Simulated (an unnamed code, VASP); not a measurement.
## Te2W: VASP beside the unnamed code

Aim: how closely do two programs agree when they are given the same cell, functional and k mesh? Of the first pair: The structure shown is the start of the unnamed-code relaxation below; VASP solves that cell, so the two are compared at the walk's first step.

Method: plane waves, with VASP 6.6.1 beside it; PBEsol, in the unnamed code.

**1. The structure**

The cell holds 3 atoms: 1 W and 2 Te. Its edges and angles: a = 3.976 Å, b = 3.976 Å, c = 30.489 Å, α = 90.0°, β = 90.0°, γ = 120.0°. Vacuum lies along c. The height across the vacuum is the one that the program set for its solve, not the one typed.

**2. The unnamed code: relaxation, PBEsol**

The unnamed code runs on its default PAW (the set named soft_2) files.

The two programs are compared at the cell with which this relaxation starts, whose forces are those of its first step.

The input, input.yaml:

```yaml
crystal:
  lattice:
    - [3.976, 0.0, 0.0]
    - [-1.988, 3.4433170054, 0.0]
    - [0.0, 0.0, 19.344293448]
  atoms:
    - { symbol: W, position: [0.0, 0.0, 0.5] }
    - { symbol: Te, position: [0.3333333333, 0.6666666667, 0.586441344] }
    - { symbol: Te, position: [0.6666666667, 0.3333333333, 0.413558656] }
  periodic: [true, true, false]
kpoints:
  mp_grid: { grid: [6, 6, 1] }
hamiltonian:
  xc: pbesol
scf:
  occupations: { method: fermi_dirac, width: 0.02 }
relax:
  f_tol: 0.01
  max_steps: 80
  cell: {}
```

Started as:

```sh
$ dft run input.yaml --threads 8 --pin off --max-ram 14745MiB --backend cpu --events-out ev --progress --plain --runs-dir out
```

Numbers of over 12 decimals in the logs are rounded to 6 here.

The program printed:

```text
Warning: crystal.periodic: the lattice vector that does not repeat stood 0.000° off the slab's normal, 19.344 Å along it as the deck builds it. The run solves the slab on a vector along the normal, 30.489 Å long, with every atom where it was (on the deck's vector they left 16.00 Å outside them, and the widest stretch free of ions among them is 1.67 Å). A fractional position that the run reports is one of the run's ce [...]
crystal.periodic: the lattice vector that does not repeat stood 0.000° off the slab's normal, 19.344 Å along it as the deck builds it. The run solves the slab on a vector along the normal, 30.489 Å long, with every atom where it was (on the deck's vector they left 16.00 Å outside them, and the widest stretch free of ions among them is 1.67 Å). A fractional position that the run reports is one of the run's cell, which [...]
Engine: dft, x86_64-unknown-linux-gnu
Pseudopotentials: kind: paw
Pseudopotential: W, paw, valence charge 14, recommended cutoff 420 eV (normal), W.paw
Pseudopotential: Te, paw, valence charge 16, recommended cutoff 420 eV (normal), Te.paw
Functional definition: PBEsol
  exchange = pbesol_x
  correlation = pbesol_c
Crystal: 3 atoms, lattice volume = 417.408 Å³
Basis set: ecut = 420 eV, 8237 PW (Γ), exchange–correlation on 54×54×432 points (8 copies of the dense FFT grid, shifted against one another)
Bands: 28, of which v1, the nominal top of the filled ones, is band 23 counted from 1 (22 counted from 0)
Symmetry: 12 space group operations
Space group: P-3m1 (ITA 164), of the structure as read, at distance tolerance 7.5e-5 Å
k-points: 7 of 36
Non-local potential: W, projectors of the file, l = 0: 3, l = 1: 2, l = 2: 2, l = 3: 1
Non-local potential: Te, projectors of the file, l = 0: 2, l = 1: 2, l = 2: 2, l = 3: 2
PAW form: soft (Blöchl's): semilocal exchange-correlation on the pseudo side does not see the compensation charge
PAW frozen core: W, regenerated for the run's functional, and the local potential with it (the file was generated under x = pbe(κ = 0.804, μ = 0.219515), c = pbe(β = 0.066725))
PAW frozen core: Te, regenerated for the run's functional, and the local potential with it (the file was generated under x = pbe(κ = 0.804, μ = 0.219515), c = pbe(β = 0.066725))
PAW one-centre angular grid: W, 590 points (default); XC on 64 Gauss nodes
PAW one-centre angular grid: Te, 590 points (default); XC on 64 Gauss nodes
Initial density: superposition of atomic densities (neutral atoms: chi_scale 0, normalization atom), corrected by the library's trained network
Initial wavefunctions: pseudopotential atomic-orbital guess
Functional: x = pbesol(κ = 0.804, μ = 0.123457), c = pbesol(β = 0.046)
SCF iter   1: F=—  HF=-24058.292946 eV  |F-HF|=—  |Δ(HF+E_count)|=         —  Δρ=4.08e-3  dr2=6.30e-2  ethr=1.77e-3  ⟨swp⟩=14.3  Hψ=1379  notcnv=0
[...]
SCF 6 converged in 6 iterations: F = -24059.236727 eV  dr2 = 2.82e-8
relax step   6: F+E_penalty+E_count = -24059.23672670 eV  Δ(F+E_penalty+E_count) = -8.525e-4 eV  max|allowed force component| = 3.726e-3 eV/Å  Δτ_max = 0.0089 Å  P = -0.032 N/m  Ω = 312.666 Å³  energy of the carried Pulay correction = +4.834e-3 eV  fix = [c, alpha, beta]  reactions: c -0.000 N/m  (6 SCF iters, dr2 threshold 1.20e-7 eV, accepted)
[...]
relax step   7: F+E_penalty+E_count = -24059.23412943 eV  Δ(F+E_penalty+E_count) = +2.597e-3 eV  max|allowed force component| = 2.942e-3 eV/Å  Δτ_max = 0.0000 Å  P = -0.052 N/m  Ω = 312.666 Å³  fix = [c, alpha, beta]  reactions: c -0.000 N/m  stress off target by 5.18e-2 N/m on what of the cell is left free  SCF on the basis re-selected at this cell (its energy is not comparable with the rows above)  (8 SCF iters)
[...]
relax step   8: F+E_penalty+E_count = -24059.23416003 eV  Δ(F+E_penalty+E_count) = -3.061e-5 eV  max|allowed force component| = 6.204e-6 eV/Å  Δτ_max = 0.0005 Å  P = -0.002 N/m  Ω = 312.373 Å³  energy of the carried Pulay correction = +1.604e-5 eV  fix = [c, alpha, beta]  reactions: c -0.000 N/m  (6 SCF iters, dr2 threshold 3.76e-9 eV, accepted)
[...]
relax step   9: F+E_penalty+E_count = -24059.23413883 eV  Δ(F+E_penalty+E_count) = +2.120e-5 eV  max|allowed force component| = 1.404e-5 eV/Å  Δτ_max = 0.0000 Å  P = -0.002 N/m  Ω = 312.373 Å³  fix = [c, alpha, beta]  reactions: c -0.000 N/m  stress off target by 2.05e-3 N/m on what of the cell is left free  SCF on the basis re-selected at this cell (its energy is not comparable with the rows above)  (5 SCF iters)
basis re-selected at this cell: Δ(F+E_penalty+E_count) = +2.120e-5 eV, ΔP = +0.000 N/m vs the last step (what re-selecting the basis moved, of the pressure what is left beyond the Pulay correction that the steps carried, after the strain that the cell walked since its last selection, with what the two solves' SCF thresholds leave and, on support functions, any second-order correction that the steps lacked; it is no m [...]
SCF converged after 5 iterations
Free energy (F): -24059.234139 eV
Harris-Foulkes:  -24059.234139 eV  (|F-HF|=7.28e-11)
Internal energy: -24059.228669 eV  (E = F + TS)
E sigma→0 (E₀):  -24059.231404 eV
Entropy (-TS):   -0.005470 eV (-1.823 meV/atom)
Fermi energy:    -3.876139 eV
--- Per-component energies (eV) ---
  E_band       = -1408.313808
  E_kinetic    = 815.221372
  E_local      = -110107.682319  (includes V_loc(G=0)·N_el)
  E_nonlocal   = -610.773549
  E_hartree    = 54916.299379
  E_xc         = -512.630897
  E_vxc        = -447.904124  (∫ρ·V_xc dr)
  E_paw        = -17606.912988  (= ΣΔE_a)
  E_vpaw       = -889.772931  (= ΣTr[D̂ρ^β])
  E_aug_tail   = -0.000410  (compensation charges beyond the density's cutoff)
  E_ewald      = 49046.279321
  E_core_change = 0.971423  (= ΣΔE_core)
  E_smearing   = -0.005470  (= −TS)
  E_closure    = -0.000000  (closes the sum)
  Σ components = -24059.234139   (vs F -24059.234139, Δ=0.00e0)
--- Forces (eV/Å), atoms counted from 1 ---
  atom   1  W      0.00000000    -0.00000000     0.00000000
  atom   2  Te    -0.00000000     0.00000000     0.00001404
  atom   3  Te     0.00000000     0.00000000    -0.00001404
  max |Σ_I F_I| component: 2.31e-18 eV/Å
--- 2D stress c σ (N/m, compression-positive) ---
       -0.002053       0.000000       0.000000
        0.000000      -0.002053      -0.000000
        0.000000      -0.000000      -0.000000
  P = ½ c Tr σ = -0.0021 N/m
--- Relaxed structure (7 steps of the walk, 7 accepted, 2 SCFs on fresh bases) ---
  F+E_penalty+E_count = -24059.23413883 eV   max|allowed force component| = 1.404e-5 eV/Å   (the final SCF, on the basis selected at the relaxed cell)
  cell:  # Å, volume = 312.3725 Å³
    - [3.439557, 0.0, 0]
    - [-1.719778, 2.978743, 0]
    - [0, 0, 30.488587]
  atoms:
    - { symbol: W, position: [0, 0, 0.317238] }
    - { symbol: Te, position: [0.333333, 0.666667, 0.378434] }
    - { symbol: Te, position: [0.666667, 0.333333, 0.256042] }
```

Run time: 6.9 s. Hardware: 8 threads of Intel Xeon Platinum 8375C at 2.90GHz (Ice Lake), shared host; peak memory 0.88 GiB.

Reading the cycles: dr2 is the Hartree energy of the density residual (eV), the measure of convergence; HF is the Harris–Foulkes estimate of the energy, which meets the free energy F at convergence.

**3. VASP: single point, PBEsol, start cell, pair 1**

The same cell, functional, mesh and smearing now go to VASP, with its own data sets.

Lines of VASP's logs that name or quote its potential files are left out.

The input, INCAR:

```
SYSTEM = Te2W
PREC = Accurate
ENCUT = 520
EDIFF = 1E-06
NELM = 120
ISMEAR = -1
SIGMA = 0.02
LREAL = .FALSE.
ALGO = Normal
GGA = PS
NBANDS = 15
LASPH = .TRUE.
LORBIT = 11
LWAVE = .FALSE.
LCHARG = .FALSE.
ISIF = 2
LDIPOL = .TRUE.
IDIPOL = 3
DIPOL = 0.5 0.5 0.317
LVHAR = .TRUE.
GGA_COMPAT = .FALSE.
NELMDL = -8
```

The input, POSCAR:

```
Te2W
1.0
    3.9760000000      0.0000000000      0.0000000000
   -1.9880000000      3.4433170000      0.0000000000
    0.0000000000      0.0000000000     30.4885870000
W Te
1 2
Direct
    0.0000000000      0.0000000000      0.3172382833
    0.3333333817      0.6666667635      0.3720832651
    0.6666666183      0.3333332365      0.2623932687
```

The input, KPOINTS:

```
Automatic mesh
0
Gamma
6 6 1
0 0 0
```

PAW data sets: W and Te (PBE family, release 64).

Started as:

```sh
$ mpirun -np 1 vasp_std
```

The program printed:

```text
[banner, memory and clock lines left out]
running    1 mpi-ranks, on    1 nodes
 distrk:  each k-point on    1 cores,    1 groups
 distr:  one band on    1 cores,    1 groups

 POSCAR found type information on POSCAR W Te
 POSCAR found :  2 types and       3 ions
|                                                                             |
|               ----> ADVICE to this user running VASP <----                  |
|                                                                             |
|     You enforced a specific xc type in the INCAR file but a different       |
|     [... a line on the potential file left out ...]
|     I HOPE YOU KNOW WHAT YOU ARE DOING!                                     |
|                                                                             |

 LDA part: xc-table for (Slater+PW92), standard interpolation
 POSCAR, INCAR and KPOINTS ok, starting setup
 FFT: planning ... GRIDC
 FFT: planning ... GRID_SOFT
 FFT: planning ... GRID
 WAVECAR not read
 entering main loop
       N       E                     dE             d eps       ncg     rms          rms(c)
DAV:   1     0.109823818096E+03    0.10982E+03   -0.47963E+03   210   0.781E+02
DAV:   2    -0.603065532085E+01   -0.11585E+03   -0.11088E+03   375   0.128E+02
DAV:   3    -0.202440715960E+02   -0.14213E+02   -0.14059E+02   287   0.541E+01
DAV:   4    -0.206920706423E+02   -0.44800E+00   -0.44519E+00   282   0.126E+01
DAV:   5    -0.207032777047E+02   -0.11207E-01   -0.11204E-01   326   0.198E+00
DAV:   6    -0.207034570924E+02   -0.17939E-03   -0.17938E-03   304   0.237E-01
DAV:   7    -0.207034611152E+02   -0.40228E-05   -0.40226E-05   319   0.319E-02
DAV:   8    -0.207034611706E+02   -0.55384E-07   -0.55344E-07   249   0.369E-03    0.143E+01
DAV:   9    -0.199903385092E+02    0.71312E+00   -0.38061E+00   300   0.119E+01    0.771E+00
DAV:  10    -0.197694505835E+02    0.22089E+00   -0.20605E+00   259   0.103E+01    0.485E+00
DAV:  11    -0.195717919749E+02    0.19766E+00   -0.29692E-01   280   0.379E+00    0.816E-01
DAV:  12    -0.195699093637E+02    0.18826E-02   -0.42014E-02   280   0.119E+00    0.618E-01
DAV:  13    -0.195699606214E+02   -0.51258E-04   -0.52408E-04   335   0.147E-01    0.610E-01
DAV:  14    -0.195700395468E+02   -0.78925E-04   -0.15426E-05   274   0.221E-02    0.608E-01
[...]
DAV:  25    -0.195696600448E+02   -0.70702E-04   -0.59034E-06   238   0.140E-02    0.265E-02
DAV:  26    -0.195696941691E+02   -0.34124E-04   -0.15834E-06   249   0.513E-03    0.225E-02
DAV:  27    -0.195697134140E+02   -0.19245E-04   -0.72874E-07   205   0.377E-03    0.987E-03
DAV:  28    -0.195697166999E+02   -0.32859E-05   -0.78840E-08   224   0.151E-03    0.116E-02
DAV:  29    -0.195697226212E+02   -0.59213E-05   -0.15821E-07   197   0.159E-03    0.122E-03
DAV:  30    -0.195697241594E+02   -0.15381E-05   -0.39372E-08   217   0.867E-04    0.272E-03
DAV:  31    -0.195697261532E+02   -0.19938E-05   -0.35800E-08   203   0.575E-04    0.152E-03
DAV:  32    -0.195697269851E+02   -0.83195E-06   -0.12232E-08   210   0.397E-04
   1 F= -.19569727E+02 E0= -.19569509E+02  d E =-.436940E-03
```

(Part 1 of 2 ends here.)

[Lines on the potential files, build, host, timing and source positions are cut from VASP's logs without a mark.]

[Logs are printed without paths, hosts, clocks, repeated set-up lines and the standing remarks that a program may print on its own settings, such as how far it seeks lower states.]

[Hosts, paths, dates, database ids (printed as entryN), source tags and the programs' standing remarks are cut or masked in the printed files.]

[VASP runs that did not converge can be left out without a line of their own.]
